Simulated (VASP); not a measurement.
# IrS (C222_1) in VASP: single point with PBEsol

Aim: the single point of IrS with PBEsol.

Program: VASP 6.6.1. These are calculated values, not measurements. Logs are shortened: lines on timing, memory, paths and dates and some standing lists are left out, and cuts for length are marked.

**1. The cell of the first run**

It takes space group C222_1 (No. 20, orthorhombic). Conventional cell: a = 4.470 Å, b = 6.053 Å, c = 4.789 Å, α = 90.00°, β = 90.00°, γ = 90.00°. Ir (site symmetry 2) has 4 S at 2.29 to 2.30 Å and 2 Ir at 2.77 Å within 3.0 Å. Within 3.0 Å of S (site symmetry 2) lie 4 Ir at 2.29 to 2.30 Å.

**2. Single point, PBEsol**

Input file INCAR:

```
SYSTEM = IrS
  PREC = Accurate
  ENCUT = 520
  EDIFF = 1E-7
  ISMEAR = 1
  SIGMA = 0.2
  LREAL = .False.
  LASPH = .True.
  NELM = 100
  ALGO = Normal
  ISIF = 2
  LWAVE = .False.
  LCHARG = .False.
  GGA = PS
  NBANDS = 23
```

Input file KPOINTS:

```
regular mesh
0
Gamma
  12 12 10
  0 0 0
```

Input file POSCAR:

```
IrS
1.0
    2.2349194103     -3.0262511725      0.0000000000
    2.2349194103      3.0262511725      0.0000000000
    0.0000000000      0.0000000000      4.7891995517
Ir S
2 2
Direct
    0.8449786536      0.8449786536      0.0000000000
    0.1550213464      0.1550213464      0.5000000000
    0.3034989605      0.6965010395      0.2500000000
    0.6965010395      0.3034989605      0.7500000000
```

Potentials or basis: VASP PAW PBE potentials, release 64 (Ir, S).

The run is started by

```sh
$ cat potpaw_PBE.64/Ir/POTCAR potpaw_PBE.64/S/POTCAR > POTCAR
$ mpirun -np 1 vasp_std > vasp.out
```

OUTCAR:

```text
SYSTEM = IrS
   PREC = Accurate
   ENCUT = 520
   EDIFF = 1E-7
   ISMEAR = 1
   LREAL = .False.
   LASPH = .True.
   NELM = 100
   ISIF = 2
   GGA = PS

 ion  position               nearest neighbor table
   1  0.845  0.845  0.000-   4 2.29   3 2.29   3 2.30   4 2.30   2 2.77   2 2.77
   2  0.155  0.155  0.500-   4 2.29   3 2.29   3 2.30   4 2.30   1 2.77   1 2.77
   3  0.303  0.697  0.250-   1 2.29   2 2.29   2 2.30   1 2.30
   4  0.697  0.303  0.750-   1 2.29   2 2.29   2 2.30   1 2.30

  LATTYP: Found a base centered orthorhombic cell.
 ALAT       =     4.4698388206
 B/A-ratio  =     1.3540761956
 C/A-ratio  =     1.0714479300

  Lattice vectors:

 A1 = (   2.2349194103,  -3.0262511725,   0.0000000000)
 A2 = (   2.2349194103,   3.0262511725,   0.0000000000)
 A3 = (   0.0000000000,   0.0000000000,   4.7891995517)

Analysis of symmetry for initial positions (statically):
=====================================================================
 Subroutine PRICEL returns:
 Original cell was already a primitive cell.

 Routine SETGRP: Setting up the symmetry group for a
 base centered orthorhombic supercell.

 Subroutine GETGRP returns: Found  4 space group operations
 (whereof  2 operations were pure point group operations)
 out of a pool of  8 trial point group operations.

The static configuration has the point symmetry C_2 .
 The point group associated with its full space group is D_2 .

Analysis of symmetry for dynamics (positions and initial velocities):
=====================================================================
 Subroutine PRICEL returns:
 Original cell was already a primitive cell.

 Routine SETGRP: Setting up the symmetry group for a
 base centered orthorhombic supercell.

 Subroutine GETGRP returns: Found  4 space group operations
 (whereof  2 operations were pure point group operations)
 out of a pool of  8 trial point group operations.

The dynamic configuration has the point symmetry C_2 .
 The point group associated with its full space group is D_2 .

 Subroutine INISYM returns: Found  4 space group operations
 (whereof  2 operations are pure point group operations),
 and found     1 'primitive' translations

----------------------------------------------------------------------------------------

                                     Primitive cell

  volume of cell :      64.7828

  direct lattice vectors                    reciprocal lattice vectors
     2.234919410 -3.026251172  0.000000000     0.223721713 -0.165220919  0.000000000
     2.234919410  3.026251172  0.000000000     0.223721713  0.165220919  0.000000000
     0.000000000  0.000000000  4.789199552     0.000000000  0.000000000  0.208803160

  length of vectors
     3.762055413  3.762055413  4.789199552     0.278117524  0.278117524  0.208803160

  position of ions in fractional coordinates (direct lattice)
     0.844978654  0.844978654  0.000000000
     0.155021346  0.155021346  0.500000000
     0.303498961  0.696501039  0.250000000
     0.696501039  0.303498961  0.750000000

  ion indices of the primitive-cell ions
   primitive index   ion index
                 1           1
                 2           2
                 3           3
                 4           4

----------------------------------------------------------------------------------------

 KPOINTS: regular mesh

Automatic generation of k-mesh.
 Grid dimensions read from file:
 generate k-points for:   12   12   10

 Generating k-lattice:

  Cartesian coordinates                     Fractional coordinates (reciprocal lattice)
     0.018643476 -0.013768410  0.000000000     0.083333333 -0.000000000  0.000000000
     0.018643476  0.013768410  0.000000000    -0.000000000  0.083333333  0.000000000
     0.000000000  0.000000000  0.020880316     0.000000000  0.000000000  0.100000000

  Length of vectors
     0.023176460  0.023176460  0.020880316

  Shift w.r.t. Gamma in fractional coordinates (k-lattice)
     0.000000000  0.000000000  0.000000000

 Subroutine IBZKPT returns following result:
 ===========================================

 Found    258 irreducible k-points:

 Following reciprocal coordinates:
            Coordinates               Weight
  0.000000  0.000000  0.000000      1.000000
  0.083333  0.000000  0.000000      4.000000
  0.166667 -0.000000  0.000000      4.000000
  0.250000 -0.000000  0.000000      4.000000
  0.333333 -0.000000  0.000000      4.000000
  0.416667 -0.000000  0.000000      4.000000
[... 16 lines left out ...]
  0.500000  0.166667  0.000000      4.000000
 -0.416667  0.166667  0.000000      4.000000
 [... further k-points ...]
   k-points           NKPTS =    258   k-points in BZ     NKDIM =    258   number of bands    NBANDS=     23
   number of dos      NEDOS =    301   number of ions     NIONS =      4
   total plane-waves  NPLWV =  28224
   dimension x,y,z NGX =    28 NGY =   28 NGZ =   36
   dimension x,y,z NGXF=    56 NGYF=   56 NGZF=   72
   ions per type =               2   2
   NGX,Y,Z   is equivalent  to a cutoff of  12.37, 12.37, 12.50 a.u.
   NGXF,Y,Z  is equivalent  to a cutoff of  24.75, 24.75, 24.99 a.u.
 SYSTEM =  IrS
   PREC   = accura    normal or accurate (medium, high low for compatibility)
   ISTART =      0    job   : 0-new  1-cont  2-samecut
   ICHARG =      2    charge: 1-file 2-atom 10-const
   ISPIN  =      1    spin polarized calculation?
   LNONCOLLINEAR =      F non collinear calculations
   LSORBIT =      F    spin-orbit coupling
   LASPH  =      T    aspherical Exc in radial PAW
   ENCUT  =  520.0 eV  38.22 Ry    6.18 a.u.   6.99  6.99  8.90*2*pi/ulx,y,z
   NELM   =    100;   NELMIN=  2; NELMDL= -5     # of ELM steps
   EDIFF  = 0.1E-06   stopping-criterion for ELM
   LREAL  =      F    real-space projection
   EDIFFG = 0.1E-05   stopping-criterion for IOM
   NSW    =      0    number of steps for IOM
   IBRION =     -1    ionic relax: 0-MD 1-quasi-New 2-CG
   NFREE  =      0    steps in history (QN), initial steepest desc. (CG)
   ISIF   =      2    stress and relaxation
   ISYM   =      2    0-nonsym 1-usesym 2-fastsym
   POTIM  = 0.5000    time-step for ionic-motion
   TEBEG  =    0.0;   TEEND  =   0.0 temperature during run
   PSTRESS=    0.0 pullay stress
   NELECT =      30.0000    total number of electrons
   NUPDOWN=      -1.0000    fix difference up-down
   EMIN   =  10.00;   EMAX   =-10.00  energy-range for DOS
   EFERMI =   0.00;   METHOD = LEGACY
   ISMEAR =     1;   SIGMA  =   0.20  broadening in eV -4-tet -1-fermi 0-gaus
   EFERMI_NEDOS =   21; number of points for ismear=-14 and -15
   IALGO  =     38    algorithm
   IMIX   =      4    mixing-type and parameters
     AMIX     =   0.40;   BMIX     =  1.00
     AMIX_MAG =   1.60;   BMIX_MAG =  1.00
  volume/ion in A,a.u.               =      16.20       109.29
  Fermi-wavevector in a.u.,A,eV,Ry     =   1.266568  2.393467 21.826406  1.604196
  Thomas-Fermi vector in A             =   2.399762
   LORBIT       =      0    0 simple, 1 ext, 2 COOP (PROOUT), +10 PAW based schemes
   GGA     = PS    functional components
   LHFCALC =     F    Hartree Fock is set to
   AEXX    =    0.0000 exact exchange contribution
   IVDW    =     0    specifies the selected vdW correction
   LEPSILON=     F    determine dielectric tensor
   LRPA    =     F    only Hartree local field effects (RPA)
 non-spin polarized calculation
 Methfessel and Paxton  Order N= 1 SIGMA  =   0.20
  energy-cutoff  :      520.00
  volume of cell :       64.78
 maximum number of plane-waves:      1768
   NGX = 13   NGY = 13   NGZ = 17

 number of electron      30.0000001 magnetization

 Free energy of the ion-electron system (eV)
  ---------------------------------------------------
  ext. energy  EPLUGINS =         0.00000000
  ---------------------------------------------------
  free energy    TOTEN  =       -28.78681231 eV

  energy without entropy =      -28.78692858  energy(sigma->0) =      -28.78685107

 E-fermi :   7.9669     XC(G=0): -11.9413

 val. band max:        7.9602355722   @ k =   0.0833   0.0833   0.2000
 cond. band min:       7.9722388211   @ k =   0.0833   0.0833   0.4000
 fundamental gap:      0.0120032489
 Fermi energy:         7.9668958646

 k-point     1 :       0.0000    0.0000    0.0000
  band No.  band energies     occupation
      1      -8.2270      2.00000
      2      -6.0302      2.00000
      3      -0.1451      2.00000
      4       0.9882      2.00000
      5       1.0135      2.00000
      6       1.6621      2.00000
[... 15 lines left out ...]
     22      16.3759      0.00000
     23      17.3622      0.00000

 k-point     2 :       0.0833    0.0000    0.0000
  band No.  band energies     occupation
      1      -8.1729      2.00000
      2      -6.0529      2.00000
      3      -0.0682      2.00000
      4       1.0047      2.00000
      5       1.0480      2.00000
      6       1.6212      2.00000
[... 15 lines left out ...]
     22      16.1912      0.00000
     23      16.8387      0.00000

 k-point     3 :       0.1667   -0.0000    0.0000
  band No.  band energies     occupation
      1      -8.0164      2.00000
      2      -6.1204      2.00000
      3       0.1511      2.00000
      4       1.0575      2.00000
      5       1.1355      2.00000
      6       1.4618      2.00000
[... 15 lines left out ...]
     22      15.7050      0.00000
     23      16.2460      0.00000

 k-point     4 :       0.2500   -0.0000    0.0000
  band No.  band energies     occupation
      1      -7.7751      2.00000
      2      -6.2315      2.00000
      3       0.4661      2.00000
      4       1.0577      2.00000
      5       1.1725      2.00000
      6       1.3051      2.00000
[... 15 lines left out ...]
     22      15.2774      0.00000
     23      16.2338      0.00000

 k-point     5 :       0.3333   -0.0000    0.0000
  band No.  band energies     occupation
      1      -7.4782      2.00000
      2      -6.3869      2.00000
      3       0.6272      2.00000
      4       0.8137      2.00000
      5       1.2934      2.00000
      6       1.4412      2.00000
[... 15 lines left out ...]
     22      15.4476      0.00000
     23      15.8753      0.00000

 k-point     6 :       0.4167   -0.0000    0.0000
  band No.  band energies     occupation
      1      -7.1646      2.00000
      2      -6.5886      2.00000
      3       0.3274      2.00000
      4       1.0050      2.00000
      5       1.2653      2.00000
      6       1.7265      2.00000
[... 15 lines left out ...]
     22      15.4117      0.00000
     23      16.2797      0.00000

 k-point     7 :       0.5000   -0.0000    0.0000
  band No.  band energies     occupation
      1      -6.9265      2.00000
      2      -6.7837      2.00000
      3       0.2090      2.00000
      4       1.1292      2.00000
      5       1.1780      2.00000
      6       1.8626      2.00000
[... 353 lines left out ...]
     22      15.5973      0.00000
     23      15.9158      0.00000

 k-point    21 :       0.3333    0.1667    0.0000
  band No.  band energies     occupation
      1      -7.2302      2.00000
      2      -6.4260      2.00000
      3       0.2317      2.00000
      4       0.7475      2.00000
      5       1.3225      2.00000
      6       1.6531      2.00000
[... 15 lines left out ...]
     22      15.6676      0.00000
     23      15.9187      0.00000

 k-point    22 :       0.4167    0.1667    0.0000
  band No.  band energies     occupation
      1      -6.9592      2.00000
      2      -6.6024      2.00000
      3       0.0064      2.00000
      4       0.7763      2.00000
      5       1.4335      2.00000
      6       1.7520      2.00000
[... 15 lines left out ...]
     22      15.4844      0.00000
     23      15.9505      0.00000

 k-point    23 :       0.5000    0.1667    0.0000
  band No.  band energies     occupation
      1      -6.8561      2.00000
      2      -6.6993      2.00000
      3      -0.0125      2.00000
      4       0.8579      2.00000
      5       1.4310      2.00000
      6       1.7603      2.00000
[... 15 lines left out ...]
     22      15.3355      0.00000
     23      16.1079      0.00000

 k-point    24 :      -0.4167    0.1667    0.0000
  band No.  band energies     occupation
      1      -7.1296      2.00000
      2      -6.5073      2.00000
      3       0.1598      2.00000
      4       0.9717      2.00000
      5       1.3088      2.00000
      6       1.7346      2.00000
[... 15 lines left out ...]
     22      15.1099      0.00000
     23      16.1096      0.00000

 [... further k-points ...]

------------------------ aborting loop because EDIFF is reached ----------------------------------------

  FORCE on cell =-STRESS in cart. coord.  units (eV):
  Direction    XX          YY          ZZ          XY          YZ          ZX
  --------------------------------------------------------------------------------------
  -------------------------------------------------------------------------------------
  Total        0.3479939      0.4628563      0.3123611      0.0000000      0.0000000      0.0000000
  in kB        8.6064181     11.4471396      7.7251658      0.0000000      0.0000000      0.0000000
  external PRESSURE =       9.2595745 kB  Pullay stress =       0.0000000 kB

 VOLUME and BASIS-vectors are now :
 -----------------------------------------------------------------------------
  energy-cutoff  :      520.00
  volume of cell :       64.78
      direct lattice vectors                 reciprocal lattice vectors
     2.234919410 -3.026251172  0.000000000     0.223721713 -0.165220919  0.000000000
     2.234919410  3.026251172  0.000000000     0.223721713  0.165220919  0.000000000
     0.000000000  0.000000000  4.789199552     0.000000000  0.000000000  0.208803160

 POSITION                                       TOTAL-FORCE (eV/Angst)
 -----------------------------------------------------------------------------------
      3.77692      0.00000      0.00000         0.032253     -0.000000      0.000000
      0.69292      0.00000      2.39460        -0.032253     -0.000000      0.000000
      2.23492      1.18932      1.19730         0.000000     -0.023048      0.000000
      2.23492     -1.18932      3.59190         0.000000      0.023048      0.000000
 -----------------------------------------------------------------------------------
    total drift:                                0.000000      0.000000     -0.000000

  FREE ENERGIE OF THE ION-ELECTRON SYSTEM (eV)
  ---------------------------------------------------
  free  energy   TOTEN  =       -28.7868123101 eV

  energy  without entropy=      -28.7869285815  energy(sigma->0) =      -28.78685107
```

Wall time 6.9 min (1 thread of Intel Xeon 8259CL, shared host); peak memory 0.43 GiB.

What came out:

| Property | Result |
| --- | --- |
| Free energy | -28.7868 eV |
| Pressure | 0.9 GPa |
| Largest force | 0.032 eV/Å |
| Band gap on the k mesh | zero (bands 15 and 16 overlap by 2.44 eV) |

Forces on the atoms (eV/Å):
```
Ir   0.032  0.000  0.000
Ir  -0.032  0.000  0.000
S    0.000 -0.023  0.000
S    0.000  0.023  0.000
```

Caveat: the PAW data sets were made with another functional, which shifts forces and pressure a little; spin-orbit coupling is left out, which moves the levels of the heavy elements.
